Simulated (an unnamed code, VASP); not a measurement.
# Ge71P (amorphous Ge at 4.34 g/cm^3): VASP beside the unnamed code, part 2 of 2

Wanted: the spread between two codes on one cell, functional and k mesh. Of the first pair: The structure shown is the start of the unnamed-code relaxation below; VASP solves that cell, so the two are compared at the walk's first step.

VASP 6.6.1 and the unnamed code.

So far. Step 4 (Side by side): The forces differ by 2.2 meV/Å r.m.s., which is 2.6 % of the r.m.s. force of 0.085 eV/Å (both taken over all components). Moments aren't recorded for both runs of this pair, so they may hold unlike magnetic states. Step 5 (unnamed code: relaxation, PBE): This is the run of step 2 again, met here at its other cell.

### 6. VASP: single point, PBE, relaxed atoms in a fixed cell, pair 2

Level of this step: PBE, zero-moment start; plane waves and PAW (Ge_d, P) (VASP).

The same cell, functional, mesh and smearing now go to VASP, with its own data sets.

The input, INCAR:

```
SYSTEM = Ge71P
PREC = Accurate
ENCUT = 410
EDIFF = 1E-06
NELM = 200
ISMEAR = -1
SIGMA = 0.025
LREAL = Auto
ALGO = Normal
GGA = PE
NBANDS = 584
ISPIN = 2
MAGMOM = -0 -0 -0 0 0 0 0 -0 -0 0 0 -0 0 -0 -0 0 0 -0 0 -0 -0 -0 -0 -0 0 -0 -0 -0 -0 -0 -0 -0 -0 -0 -0 -0 0 -0 -0 0 -0 -0 0 -0 -0 -0 -0 -0 -0 0 -0 -0 -0 0 -0 -0 -0 -0 -0 -0 -0 -0 -0 -0 0 -0 -0 -0 -0 -0 -0 0
LORBIT = 11
LWAVE = .FALSE.
LCHARG = .FALSE.
ISIF = 2
LASPH = .TRUE.
GGA_COMPAT = .FALSE.
NCORE = 2
```

The input, POSCAR:

```
Ge71P
1.0
   12.5980000000      0.0000000000      0.0000000000
    0.0000000000     12.5980000000      0.0000000000
    0.0000000000      0.0000000000     12.5980000000
Ge P
71 1
Direct
    0.2515100000      0.4791200000      0.3292300000
    0.6049500000      0.6644300000      0.1210500000
    0.9570700000      0.9002000000      0.0270400000
    0.1000900000      0.1983700000      0.0123200000
    0.1357700000      0.6878300000      0.6037000000
    0.1506400000      0.8852900000      0.6156000000
    0.7038400000      0.1542700000      0.6718600000
    0.6434500000      0.5751500000      0.3931300000
    0.9942900000      0.2043000000      0.3192700000
    0.9039400000      0.8131700000      0.8564300000
    0.0194700000      0.3596200000      0.9049000000
    0.6916000000      0.7567400000      0.4672900000
    0.7088600000      0.7176700000      0.6562900000
    0.9285000000      0.3835100000      0.3838200000
    0.0561800000      0.5315100000      0.3672500000
    0.9100500000      0.4929400000      0.1963800000
    0.6409000000      0.9507500000      0.0558100000
    0.5474400000      0.4660200000      0.0399600000
    0.6239800000      0.7751800000      0.9516000000
    0.9635500000      0.6415100000      0.5148800000
    0.7208700000      0.8459600000      0.7990700000
    0.8225700000      0.9947200000      0.1340600000
    0.9903100000      0.9336300000      0.7237200000
    0.5087600000      0.7281400000      0.6540100000
    0.2795400000      0.5922900000      0.4937500000
    0.7254300000      0.2242900000      0.8581800000
    0.1544000000      0.6282700000      0.7970800000
    0.9692000000      0.6273200000      0.8846000000
    0.5446600000      0.8527200000      0.2008000000
    0.2872200000      0.0112800000      0.3462800000
    0.7711300000      0.6314600000      0.2319400000
    0.8976300000      0.0931300000      0.6370000000
    0.8734700000      0.7560700000      0.3582100000
    0.2428000000      0.0276100000      0.9235400000
    0.0378300000      0.6001700000      0.0712000000
    0.6129100000      0.9169800000      0.3770400000
    0.1783600000      0.4720300000      0.9911100000
    0.1173700000      0.9320300000      0.4250600000
    0.9503800000      0.0529300000      0.4408500000
    0.9319800000      0.1663500000      0.1295300000
    0.2464700000      0.8588300000      0.0400300000
    0.2693100000      0.4612400000      0.8100600000
    0.3138100000      0.3173400000      0.4346800000
    0.4680800000      0.6965600000      0.8477000000
    0.7523500000      0.4311600000      0.4901200000
    0.4603400000      0.0367000000      0.4593600000
    0.6010000000      0.0015700000      0.7518500000
    0.4981800000      0.2322200000      0.3946200000
    0.2924700000      0.9276700000      0.7471100000
    0.4645200000      0.4963400000      0.8551500000
    0.5072500000      0.4266800000      0.6634300000
    0.8111300000      0.9492900000      0.3316400000
    0.2843000000      0.7645700000      0.8680900000
    0.9304000000      0.1882200000      0.8247700000
    0.3954500000      0.1157900000      0.0469700000
    0.3221600000      0.4496800000      0.1366700000
    0.8248600000      0.5501600000      0.6396400000
    0.2011500000      0.1919800000      0.3287900000
    0.2560900000      0.2503200000      0.1435300000
    0.0374200000      0.0313300000      0.8977600000
    0.5785100000      0.0948800000      0.9317700000
    0.4571700000      0.9245000000      0.6339200000
    0.3705800000      0.9480000000      0.1698700000
    0.6156300000      0.2926300000      0.5533800000
    0.8816000000      0.3492100000      0.0565700000
    0.3114300000      0.4244500000      0.6102900000
    0.7277700000      0.4088900000      0.9370800000
    0.4744700000      0.2901500000      0.1655900000
    0.4783200000      0.5779200000      0.5247900000
    0.0791300000      0.7590400000      0.3288300000
    0.0838500000      0.7884000000      0.1273300000
    0.8739000000      0.4814900000      0.8138500000
```

The input, KPOINTS:

```
Automatic mesh
0
Gamma
1 1 1
0 0 0
```

Potentials, in the order of the species: Ge_d and P (PBE family, release 64).

Run with:

```sh
> mpirun -np 8 vasp_gam
```

What it wrote:

```text
[... set-up lines as in an earlier step ...]
 entering main loop
       N       E                     dE             d eps       ncg     rms          rms(c)
DAV:   1     0.187407826479E+05    0.18741E+05   -0.37330E+05  2416   0.454E+03
DAV:   2     0.426861016128E+04   -0.14472E+05   -0.14035E+05  2336   0.104E+03
DAV:   3     0.507107891131E+03   -0.37615E+04   -0.35976E+04  2424   0.289E+02
DAV:   4    -0.236019443159E+03   -0.74313E+03   -0.68518E+03  2656   0.124E+02
[...]
DAV:  18    -0.308556577188E+03   -0.26989E-05   -0.17335E-05  2352   0.297E-02    0.200E-03
DAV:  19    -0.308556578399E+03   -0.12117E-05   -0.99390E-06  2168   0.152E-02    0.141E-03
DAV:  20    -0.308556578965E+03   -0.56531E-06   -0.45279E-06  1888   0.116E-02
   1 F= -.30855658E+03 E0= -.30853842E+03  d E =-.363239E-01  mag=     0.0000
```

From OUTCAR (step 6):

```text
  FREE ENERGIE OF THE ION-ELECTRON SYSTEM (eV)
  ---------------------------------------------------
  free  energy   TOTEN  =      -308.5565789647 eV

  energy  without entropy=     -308.5202550889  energy(sigma->0) =     -308.53841703

 magnetization (x)
# of ion       s       p       d       tot
------------------------------------------
    1       -0.000  -0.000  -0.000  -0.000
    2        0.000  -0.000   0.000   0.000
    3        0.000   0.000   0.000   0.000
    4       -0.000   0.000  -0.000   0.000
    5       -0.000   0.000   0.000   0.000
    6        0.000  -0.000   0.000   0.000
    7       -0.000  -0.000   0.000  -0.000
    8        0.000   0.000   0.000   0.000
    9       -0.000   0.000   0.000  -0.000
   10        0.000   0.000  -0.000  -0.000
   11       -0.000   0.000   0.000   0.000
   12        0.000   0.000   0.000   0.000
   13       -0.000  -0.000  -0.000  -0.000
[...]
--------------------------------------------------
tot          0.000   0.000   0.000   0.000
```

The run ends at a pressure of -1.87 GPa, with forces up to 0.042 eV/Å.

### 7. Differences

The largest component of a force difference here is 11 meV/Å.

### 8. Outcome

```json
{
  "r.m.s. force difference (single point, PBE, start cell, pair 1)": "2.2 meV/Å",
  "r.m.s. force difference (single point, PBE, relaxed atoms in a fixed cell, pair 2)": "2.6 meV/Å"
}
```

What this shows: The r.m.s. force difference is 2.6 meV/Å (single point, PBE, relaxed atoms in a fixed cell, pair 2), within the 12 meV/Å picked in this series as the mark of a large difference. How closely two codes agree says nothing of how well the functional describes the real material.

[Lines on the potential files, build, host, timing and source positions are cut from VASP's logs without a mark.]

[Logs are printed without paths, hosts, clocks, repeated set-up lines and the standing remarks that a program may print on its own settings, such as how far it seeks lower states.]

[Hosts, paths, dates, database ids (printed as entryN), source tags and the programs' standing remarks are cut or masked in the printed files.]

[VASP runs that did not converge can be left out without a line of their own.]
